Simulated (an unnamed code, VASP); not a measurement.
## Si2GeC (CuAu-ordered zincblende type (invented)) in two plane-wave programs

Aim: how closely do two programs agree when they are given the same cell, functional and k mesh? The cell is generated by rule, not measured, and may not be a known phase. The cell is taken from a series of runs on this material, whose earlier steps may have relaxed, scaled, displaced or heated it; both programs get it as it stands.

Method: plane waves, with VASP 6.6.1 beside it; LDA, in the unnamed code.

## Step 1: The starting structure

It takes space group P-4m2 (No. 115, tetragonal). The conventional cell has a = 3.399 Å, b = 3.399 Å, c = 5.046 Å, α = 90.00°, β = 90.00°, γ = 90.00°. Nearest to C lie 4 Si at 1.96 Å. Ge has 4 Si at 2.30 Å nearest. Nearest to Si lie 2 C at 1.96 Å and 2 Ge at 2.30 Å. Farther neighbours are not listed.

## Step 2: unnamed code: relaxation of cell and atoms, LDA

The unnamed code runs on its default PAW (the set named soft_2) files.

The relaxed volume is the usual yardstick between codes: in a stiff, nearly cubic crystal its relative difference is about their pressure difference at one cell divided by the bulk modulus.

Input file input.yaml:

```yaml
crystal:
  lattice:
    - [3.3986637099, 0.0, 0.0]
    - [0.0, 3.3986637099, 0.0]
    - [0.0, 0.0, 5.0462941866]
  atoms:
    - { symbol: C, position: [0.0, 0.0, 0.0] }
    - { symbol: Ge, position: [0.5, 0.5, 0.5] }
    - { symbol: Si, position: [0.0, 0.5, 0.1939721226] }
    - { symbol: Si, position: [0.5, 0.0, 0.8060278774] }
kpoints:
  mp_grid: { grid: [12, 12, 8] }
hamiltonian:
  xc: lda
scf:
  occupations: { method: gaussian, width: 0.1 }
output:
  forces: true
  stress: true
  eigenvalues: true
  write_density: true
  write_potential: true
  elf: true
  volumetric_format: npy
relax:
  adjacent_minimum: "off"
  f_tol: 0.005
  max_steps: 80
  cell: { stress_tol: 0.05 }
```

Started as:

```
> dft run input.yaml --threads 2 --pin off --max-ram 5120MiB --backend cpu --events-out ev --progress --plain --runs-dir out
```

Numbers of over 12 decimals in the logs are rounded to 6 here.

The log of the run:

```text
Engine: dft, aarch64-unknown-linux-gnu
Pseudopotentials: kind: paw
Pseudopotential: C, paw, valence charge 4, recommended cutoff 420 eV (normal), C.paw
Pseudopotential: Ge, paw, valence charge 14, recommended cutoff 420 eV (normal), Ge.paw
Pseudopotential: Si, paw, valence charge 4, recommended cutoff 420 eV (normal), Si.paw
Functional definition: SPW92
  exchange = slater_x
  correlation = pw_c
Crystal: 4 atoms, lattice volume = 58.289 Å³
Basis set: ecut = 420 eV, 1125 PW (Γ)
Bands: 17, of which v1, the nominal top of the filled ones, is band 13 counted from 1 (12 counted from 0)
Symmetry: 8 space group operations
Space group: P-4m2 (ITA 115), of the structure as read, at distance tolerance 3.9e-5 Å
k-points: 140 of 1152 (time reversal used)
Non-local potential: C, projectors of the file, l = 0: 2, l = 1: 2, l = 2: 1
Non-local potential: Ge, projectors of the file, l = 0: 2, l = 1: 2, l = 2: 3, l = 3: 1
Non-local potential: Si, projectors of the file, l = 0: 2, l = 1: 2, l = 2: 2
PAW form: soft (Blöchl's): semilocal exchange-correlation on the pseudo side does not see the compensation charge
PAW frozen core: C, regenerated for the run's functional, and the local potential with it (the file was generated under x = pbe(κ = 0.804, μ = 0.219515), c = pbe(β = 0.066725))
PAW frozen core: Ge, regenerated for the run's functional, and the local potential with it (the file was generated under x = pbe(κ = 0.804, μ = 0.219515), c = pbe(β = 0.066725))
PAW frozen core: Si, regenerated for the run's functional, and the local potential with it (the file was generated under x = pbe(κ = 0.804, μ = 0.219515), c = pbe(β = 0.066725))
PAW one-centre angular grid: C, 110 points (default); XC on 64 Gauss nodes
PAW one-centre angular grid: Ge, 590 points (default); XC on 64 Gauss nodes
PAW one-centre angular grid: Si, 110 points (default); XC on 64 Gauss nodes
Initial density: superposition of atomic densities (neutral atoms: chi_scale 0, normalization atom), corrected by the library's trained network
Initial wavefunctions: pseudopotential atomic-orbital guess
Functional: x = slater, c = lda
SCF iter   1: F=—  HF=-5674.924803 eV  |F-HF|=—  |Δ(HF+E_count)|=         —  Δρ=8.14e-3  dr2=7.57e-2  ethr=1.77e-3  ⟨swp⟩=5.4  Hψ=12813  notcnv=0
preconditioner: auto → Kerker (q_TF=auto, 2.385 Å⁻¹)  [metal: Δε(μ)=0.020 eV  Ē_g=16.423 eV  σ=0.100 eV  W_gap=0.11  n_scr=14 (ndim 8)  ℏωp=24.8 eV  f_vac=0.000  D(μ)=0.87/eV (n_scr^D=2)]
SCF iter   2: F=—  HF=-5674.909666 eV  |F-HF|=—  |Δ(HF+E_count)|=   1.51e-2  Δρ=3.63e-3  dr2=1.43e-2  ethr=2.91e-4  ⟨swp⟩=1.1  Hψ=3522  notcnv=0
SCF iter   3: F=—  HF=-5674.906133 eV  |F-HF|=—  |Δ(HF+E_count)|=   3.53e-3  Δρ=1.22e-3  dr2=1.95e-3  ethr=5.49e-5  ⟨swp⟩=1.8  Hψ=2649  notcnv=0
SCF iter   4: F=—  HF=-5674.905609 eV  |F-HF|=—  |Δ(HF+E_count)|=   5.24e-4  Δρ=3.24e-4  dr2=6.93e-5  ethr=7.50e-6  ⟨swp⟩=2.3  Hψ=3318  notcnv=0
SCF iter   5: F=—  HF=-5674.905581 eV  |F-HF|=—  |Δ(HF+E_count)|=   2.75e-5  Δρ=1.83e-4  dr2=2.14e-5  ethr=2.66e-7  ⟨swp⟩=2.1  Hψ=3749  notcnv=0
SCF iter   6: F=—  HF=-5674.905575 eV  |F-HF|=—  |Δ(HF+E_count)|=   5.93e-6  Δρ=5.39e-5  dr2=2.74e-6  ethr=8.22e-8  ⟨swp⟩=2.0  Hψ=3089  notcnv=0
SCF iter   7: F=—  HF=-5674.905575 eV  |F-HF|=—  |Δ(HF+E_count)|=   3.75e-7  Δρ=1.05e-5  dr2=1.11e-7  ethr=1.05e-8  ⟨swp⟩=2.2  Hψ=3275  notcnv=0
SCF iter   8: F=-5674.905575 eV  HF=-5674.905575 eV  |F-HF|=5.29e-10  |Δ(HF+E_count)|=   7.57e-9  Δρ=2.03e-6  dr2=4.07e-9  ethr=3.85e-10  ⟨swp⟩=8.1  Hψ=13848  notcnv=0
the search or the solves at the SCF's close seem to have found levels that the self-consistency loop had missed (the run counts 1). By its estimate they hold under 1e-12 electrons; where the run keeps them, the occupations were computed again with them
SCF 1 converged in 8 iterations: F = -5674.905575 eV  dr2 = 4.07e-9
  greatest PAW one-centre occupation: 0.998 electrons in one spin orbital (limit 2), on the Ge atom at site 1 (counted from 0), in its partial waves of l = 2
relax step   1: F+E_penalty+E_count = -5674.90557475 eV  Δ(F+E_penalty+E_count) = +0.000e0 eV  max|allowed force component| = 4.391e-2 eV/Å  Δτ_max = 0.0000 Å  P = +0.099 GPa  Ω = 58.289 Å³  (8 SCF iters, dr2 threshold 1.00e-7 eV, accepted)
[...]
relax step   2: F+E_penalty+E_count = -5674.90587671 eV  Δ(F+E_penalty+E_count) = -3.020e-4 eV  max|allowed force component| = 2.022e-2 eV/Å  Δτ_max = 0.0026 Å  P = +0.065 GPa  Ω = 58.303 Å³  energy of the carried Pulay correction = -1.350e-5 eV  (4 SCF iters, dr2 threshold 4.00e-7 eV, accepted)
[...]
relax step   3: F+E_penalty+E_count = -5674.90589986 eV  Δ(F+E_penalty+E_count) = -2.315e-5 eV  max|allowed force component| = 2.480e-3 eV/Å  Δτ_max = 0.0007 Å  P = +0.028 GPa  Ω = 58.317 Å³  energy of the carried Pulay correction = -2.805e-5 eV  (4 SCF iters, dr2 threshold 2.98e-8 eV, accepted)
[...]
relax step   4: F+E_penalty+E_count = -5674.90594017 eV  Δ(F+E_penalty+E_count) = -4.031e-5 eV  max|allowed force component| = 2.504e-3 eV/Å  Δτ_max = 0.0000 Å  P = +0.029 GPa  Ω = 58.317 Å³  stress off target by 4.76e-2 GPa  SCF on the basis re-selected at this cell (its energy is not comparable with the rows above)  (5 SCF iters)
basis re-selected at this cell: Δ(F+E_penalty+E_count) = -4.031e-5 eV, ΔP = +0.001 GPa vs the last step (what re-selecting the basis moved, of the pressure what is left beyond the Pulay correction that the steps carried, after the strain that the cell walked since its last selection, with what the two solves' SCF thresholds leave and, on support functions, any second-order correction that the steps lacked; it is no m [...]
SCF converged after 5 iterations
Free energy (F): -5674.905940 eV
Harris-Foulkes:  -5674.905940 eV  (|F-HF|=1.82e-11)
Internal energy: -5674.901283 eV  (E = F + TS)
E sigma→0 (E₀):  -5674.903612 eV
Entropy (-TS):   -0.004657 eV (-1.164 meV/atom)
Fermi energy:    9.784287 eV
--- Per-component energies (eV) ---
  E_band       = -97.490662
  E_kinetic    = 287.475353
  E_local      = -2727.726350  (includes V_loc(G=0)·N_el)
  E_nonlocal   = 502.948740
  E_hartree    = 1196.512649
  E_xc         = -235.176388
  E_vxc        = -222.228968  (∫ρ·V_xc dr)
  E_paw        = -3005.483026  (= ΣΔE_a)
  E_vpaw       = -330.985048  (= ΣTr[D̂ρ^β])
  E_aug_tail   = 0.000378  (compensation charges beyond the density's cutoff)
  E_ewald      = -1695.592461
  E_core_change = 2.139820  (= ΣΔE_core)
  E_smearing   = -0.004657  (= −TS)
  E_closure    = -0.000000  (closes the sum)
  Σ components = -5674.905940   (vs F -5674.905940, Δ=0.00e0)
--- Forces (eV/Å), atoms counted from 1 ---
  atom   1  C      0.00000000     0.00000000     0.00000000
  atom   2  Ge     0.00000000     0.00000000     0.00000000
  atom   3  Si     0.00000000     0.00000000    -0.00250395
  atom   4  Si     0.00000000     0.00000000     0.00250395
  max |Σ_I F_I| component: 1.25e-16 eV/Å
--- Stress (GPa, compression-positive) ---
        0.020075       0.000000      -0.000000
        0.000000       0.020075      -0.000000
       -0.000000      -0.000000       0.047595
  P = ⅓ Tr σ = 0.0292 GPa (0.292 kbar)
--- Band table (eV; the first three rows and the last of 140) ---
  k-point 0: bands = [... 9 lower, 4.9161, 8.6599, 8.8036, 10.0963, 10.0963, 10.7961, 13.2582, 13.2582]
  k-point 1: bands = [... 9 lower, 4.9435, 8.0766, 9.1718, 9.8890, 9.8890, 10.8552, 13.4026, 13.5729]
  k-point 2: bands = [... 9 lower, 5.0132, 7.1881, 9.4742, 9.4742, 9.5269, 10.9701, 13.0912, 14.2966]
  k-point 139: bands = [... 9 lower, 4.1509, 4.5011, 4.5011, 4.5763, 13.1356, 13.3928, 14.0276, 14.0276]
--- Relaxed structure (3 steps of the walk, 3 accepted, 1 SCFs on fresh bases) ---
  F+E_penalty+E_count = -5674.90594017 eV   max|allowed force component| = 2.504e-3 eV/Å   (the final SCF, on the basis selected at the relaxed cell)
  cell:  # Å, volume = 58.3175 Å³
    - [3.394609, 0.0, 0]
    - [0.0, 3.394609, 0.0]
    - [0, 0.0, 5.060801]
  atoms:
    - { symbol: C, position: [0, 0.0, 0] }
    - { symbol: Ge, position: [0.5, 0.5, 0.500000] }
    - { symbol: Si, position: [0, 0.5, 0.194347] }
    - { symbol: Si, position: [0.5, 0.0, 0.805653] }
```

Run time: 35 s. Hardware: 2 threads of Arm Neoverse V1, shared host; peak memory 0.47 GiB.

In the SCF lines HF is the Harris–Foulkes energy and dr2 the Hartree energy of the density residual, in eV; the loop may stop once dr2 is under the threshold and the program's other checks hold. Hψ counts applications of the Hamiltonian.

## Step 3: VASP: relaxation of cell and atoms, LDA

The same cell, functional (in two slightly different forms), mesh and smearing now go to VASP, with its own data sets.

Lines of VASP's logs that name or quote its potential files are left out.

Input file INCAR:

```
SYSTEM = Si2GeC
PREC = Accurate
ENCUT = 600
EDIFF = 1E-07
NELM = 120
ISMEAR = 0
SIGMA = 0.1
LREAL = .FALSE.
ALGO = Normal
GGA = PW92
NBANDS = 19
LORBIT = 11
LWAVE = .FALSE.
LCHARG = .FALSE.
ISIF = 3
IBRION = 2
NSW = 80
EDIFFG = -0.005
LASPH = .TRUE.
GGA_COMPAT = .FALSE.
NELMIN = 4
```

Input file POSCAR:

```
Si2GeC
1.0
    3.3986640000      0.0000000000      0.0000000000
    0.0000000000      3.3986640000      0.0000000000
    0.0000000000      0.0000000000      5.0462940000
C Ge Si
1 1 2
Direct
    0.0000000000      0.0000000000      0.0000000000
    0.5000000000      0.5000000000      0.5000000000
    0.0000000000      0.5000000000      0.1939720516
    0.5000000000      0.0000000000      0.8060279484
```

Input file KPOINTS:

```
Automatic mesh
0
Gamma
12 12 8
0 0 0
```

PAW data sets: C, Ge_d and Si (LDA family, release 64).

Started as:

```
> mpirun -np 1 vasp_std
```

The log of the run:

```text
[banner, memory and clock lines left out]
running    1 mpi-ranks, on    1 nodes
 distrk:  each k-point on    1 cores,    1 groups
 distr:  one band on    1 cores,    1 groups

 POSCAR found type information on POSCAR C GeSi
 POSCAR found :  3 types and       4 ions
|                                                                             |
|               ----> ADVICE to this user running VASP <----                  |
|                                                                             |
|     You enforced a specific xc type in the INCAR file but a different       |
|     [... a line on the potential file left out ...]
|     I HOPE YOU KNOW WHAT YOU ARE DOING!                                     |
|                                                                             |

 LDA part: xc-table for (Slater(with rela. corr.)+PW92), standard interpolation
 POSCAR, INCAR and KPOINTS ok, starting setup
 FFT: planning ... GRIDC
 FFT: planning ... GRID_SOFT
 FFT: planning ... GRID
 WAVECAR not read
 entering main loop
       N       E                     dE             d eps       ncg     rms          rms(c)
DAV:   1     0.173757159729E+03    0.17376E+03   -0.13800E+04  6079   0.276E+03
DAV:   2    -0.230885135644E+01   -0.17607E+03   -0.16923E+03  5652   0.612E+02
DAV:   3    -0.269706936290E+02   -0.24662E+02   -0.24187E+02  6461   0.125E+02
DAV:   4    -0.279550287513E+02   -0.98434E+00   -0.97978E+00  6749   0.254E+01
DAV:   5    -0.279745465275E+02   -0.19518E-01   -0.19509E-01  6716   0.408E+00    0.921E+00
DAV:   6    -0.262460707737E+02    0.17285E+01   -0.59273E+00  6172   0.107E+01    0.457E+00
DAV:   7    -0.261815751043E+02    0.64496E-01   -0.92811E-01  6219   0.527E+00    0.223E+00
DAV:   8    -0.261468482236E+02    0.34727E-01   -0.10085E-01  6289   0.196E+00    0.548E-01
DAV:   9    -0.261428277210E+02    0.40205E-02   -0.16827E-02  6897   0.852E-01    0.160E-01
DAV:  10    -0.261428199819E+02    0.77390E-05   -0.14305E-03  6080   0.256E-01    0.686E-02
DAV:  11    -0.261428366691E+02   -0.16687E-04   -0.19670E-04  6988   0.101E-01    0.232E-02
DAV:  12    -0.261428238233E+02    0.12846E-04   -0.97735E-05  6945   0.656E-02    0.111E-02
DAV:  13    -0.261428231933E+02    0.63002E-06   -0.10604E-05  5998   0.183E-02    0.423E-03
DAV:  14    -0.261428232229E+02   -0.29630E-07   -0.10373E-06  6514   0.742E-03    0.647E-04
DAV:  15    -0.261428232261E+02   -0.31678E-08   -0.31377E-08  3353   0.173E-03
   1 F= -.26142823E+02 E0= -.26140540E+02  d E =-.261428E+02
[...]
2 F= -.26143186E+02 E0= -.26140870E+02  d E =-.362951E-03
[...]
3 F= -.26143193E+02 E0= -.26140872E+02  d E =-.370135E-03
[...]
4 F= -.26143222E+02 E0= -.26140894E+02  d E =-.289478E-04
[...]
5 F= -.26143228E+02 E0= -.26140902E+02  d E =-.345872E-04
[...]
6 F= -.26143241E+02 E0= -.26140912E+02  d E =-.134614E-04
 trial-energy change:   -0.000013  1 .order   -0.000013   -0.000018   -0.000009
 step:   1.9593(harm=  1.9593)  dis= 0.00086  next Energy=   -26.143246 (dE=-0.178E-04)
 bond charge predicted
       N       E                     dE             d eps       ncg     rms          rms(c)
DAV:   1    -0.261432674006E+02   -0.25988E-04   -0.66462E-04  6162   0.226E-01    0.300E-02
DAV:   2    -0.261432535717E+02    0.13829E-04   -0.32141E-05  7451   0.574E-02    0.178E-02
DAV:   3    -0.261432465807E+02    0.69910E-05   -0.13891E-05  7525   0.411E-02    0.293E-03
DAV:   4    -0.261432464805E+02    0.10026E-06   -0.21567E-06  6882   0.113E-02    0.188E-03
DAV:   5    -0.261432464767E+02    0.37558E-08   -0.12302E-07  3397   0.307E-03
   7 F= -.26143246E+02 E0= -.26140914E+02  d E =-.185288E-04
 curvature:  -1.29 expect dE=-0.964E-06 dE for cont linesearch -0.661E-08
 trial: gam=-0.04748 g(F)=  0.552E-06 g(S)=  0.195E-06 ort = 0.350E-06 (trialstep = 0.117E+01)
 search vector abs. value=  0.768E-06
 reached required accuracy - stopping structural energy minimisation
```

Parts of OUTCAR (step 3):

```text
ion  position               nearest neighbor table
   1  0.000  0.000  0.000-   3 1.96   4 1.96   3 1.96   4 1.96
   2  0.500  0.500  0.500-   3 2.30   4 2.30   4 2.30   3 2.30
   3  0.000  0.500  0.194-   1 1.96   1 1.96   2 2.30   2 2.30   4 3.10   4 3.10   4 3.10   4 3.10

  LATTYP: Found a simple tetragonal cell.
 ALAT       =     3.3986640000
 C/A-ratio  =     1.4847875518

 Subroutine GETGRP returns: Found  8 space group operations
 (whereof  8 operations were pure point group operations)

The static configuration has the point symmetry D_2d.

 Found    140 irreducible k-points:

   k-points           NKPTS =    140   k-points in BZ     NKDIM =    140   number of bands    NBANDS=     19

   dimension x,y,z NGX =    28 NGY =   28 NGZ =   40
   dimension x,y,z NGXF=    56 NGYF=   56 NGZF=   80

   ENCUT  =  600.0 eV  44.10 Ry    6.64 a.u.   6.79  6.79 10.08*2*pi/ulx,y,z

   NELECT =      26.0000    total number of electrons

 k-points in reciprocal lattice and weights: Automatic mesh
   0.00000000  0.00000000  0.00000000       0.001
   0.08333333  0.00000000  0.00000000       0.003
   0.16666667  0.00000000  0.00000000       0.003
   0.25000000  0.00000000  0.00000000       0.003
   0.33333333  0.00000000  0.00000000       0.003
   0.41666667  0.00000000  0.00000000       0.003
   0.50000000  0.00000000  0.00000000       0.002
   0.08333333  0.08333333  0.00000000       0.003
   0.16666667  0.08333333  0.00000000       0.007
[...]
0.50000000  0.41666667  0.50000000       0.003
   0.50000000  0.50000000  0.50000000       0.001

 average (electrostatic) potential at core
       1 -51.8274       2 -71.9159       3 -83.9283       4 -83.9283

 E-fermi :   7.8999

 k-point     1 :       0.0000    0.0000    0.0000
  band No.  band energies     occupation
    ...
      8      -1.1707      2.00000
      9       3.0333      2.00000
     10       3.0333      2.00000
     11       6.7721      2.00000
     12       6.9197      2.00000
     13       8.2107      0.00001
     14       8.2107      0.00001
     15       8.9126      0.00000
     16      11.3715      0.00000
     17      11.3715      0.00000
    ...

 k-point     2 :       0.0833    0.0000    0.0000
  band No.  band energies     occupation
    ...
      9       2.6220      2.00000
     10       3.0795      2.00000
     11       6.5739      2.00000
     12       7.2183      2.00000
     13       7.4800      2.00000
     14       8.2049      0.00002
     15       9.3079      0.00000
     16      11.2720      0.00000
     17      11.4357      0.00000
     18      11.9535      0.00000
    ...

 k-point     3 :       0.1667    0.0000    0.0000
  band No.  band energies     occupation
    ...
      9       1.8347      2.00000
     10       3.2120      2.00000
     11       6.0000      2.00000
     12       6.1455      2.00000
     13       7.7393      1.97681
     14       8.1741      0.00010
     15      10.3081      0.00000
     16      11.1509      0.00000
     17      11.6296      0.00000
     18      12.1521      0.00000
    ...

  Total        0.0018904      0.0018904     -0.0030068      0.0000000      0.0000000      0.0000000
  in kB        0.0519074      0.0519074     -0.0825599      0.0000000      0.0000000      0.0000000
  external PRESSURE =       0.0070849 kB  Pullay stress =       0.0000000 kB

  energy-cutoff  :      600.00
  volume of cell :       58.35
      direct lattice vectors                 reciprocal lattice vectors
     3.394590964  0.000000000 -0.000000000     0.294586302  0.000000000  0.000000000
     0.000000000  3.394590964 -0.000000000     0.000000000  0.294586302  0.000000000
     0.000000000 -0.000000000  5.063692979     0.000000000  0.000000000  0.197484327

 POSITION                                       TOTAL-FORCE (eV/Angst)
 -----------------------------------------------------------------------------------
      0.00000      0.00000     -0.00000        -0.000000     -0.000000      0.000000
      1.69730      1.69730      2.53185        -0.000000      0.000000      0.000000
      0.00000      1.69730      0.98416        -0.000000      0.000000     -0.002392
      1.69730     -0.00000      4.07954         0.000000     -0.000000      0.002392
 -----------------------------------------------------------------------------------
    total drift:                                0.000000      0.000000      0.000000

  FREE ENERGIE OF THE ION-ELECTRON SYSTEM (eV)
  ---------------------------------------------------
  free  energy   TOTEN  =       -26.1432464767 eV

  energy  without entropy=      -26.1385819490  energy(sigma->0) =      -26.14091421

 reached required accuracy - stopping structural energy minimisation

 total charge
# of ion       s       p       d       tot
------------------------------------------
    1        0.826   1.567   0.000   2.393
    2        1.137   1.543  10.049  12.729
    3        0.730   0.929   0.000   1.659
    4        0.730   0.929   0.000   1.659
--------------------------------------------------
tot          3.422   4.968  10.049  18.439

[... 3 further parts left out ...]
```

CONTCAR:

```
Si2GeC
   1.00000000000000
     3.3945909637674028    0.0000000000000000   -0.0000000000000000
     0.0000000000000000    3.3945909637674028   -0.0000000000000000
     0.0000000000000000   -0.0000000000000000    5.0636929792918242
  C               Ge              Si
     1     1     2
Direct
     0.0000000000000000    0.0000000000000000    0.0000000000000000
     0.5000000000000000    0.5000000000000000    0.5000000000000000
     0.0000000000000000    0.5000000000000000    0.1943556245162665
     0.5000000000000000    0.0000000000000000    0.8056443754837334
```

## Step 4: Side by side

Known differences besides the potentials themselves: the cutoff is 420 eV in the unnamed code and 600 eV in VASP; VASP's log shows a relativistic correction to its local exchange, the unnamed code's none; the unnamed code adds a Pulay correction to the stress that steers its cell, VASP none. Total energies have different zeros and are not compared.

The two programs side by side:

```csv
quantity,unnamed code,VASP,difference
volume (Å³),58.32,58.35,-0.06 %
"edge a after relaxation, in the typed setting (Å)",3.395,3.395,+0.00 %
"edge c after relaxation, in the typed setting (Å)",5.061,5.064,-0.06 %
```

## Step 5: Outcome

| Quantity | Value |
| --- | --- |
| difference in edge c after relaxation, in the typed setting (relaxation of cell and atoms, LDA) | -0.057 % |

**Reading.** The difference in edge c after relaxation, in the typed setting is -0.057 % (relaxation of cell and atoms, LDA), within the 1.2 % picked in this series as the mark of a large difference, as far as the stopping tolerances let one tell. How closely two codes agree says nothing of how well the functional describes the real material.

[Lines on the potential files, build, host, timing and source positions are cut from VASP's logs without a mark.]

[Logs are printed without paths, hosts, clocks, repeated set-up lines and the standing remarks that a program may print on its own settings, such as how far it seeks lower states.]

[Hosts, paths, dates, database ids (printed as entryN), source tags and the programs' standing remarks are cut or masked in the printed files.]

[VASP runs that did not converge can be left out without a line of their own.]
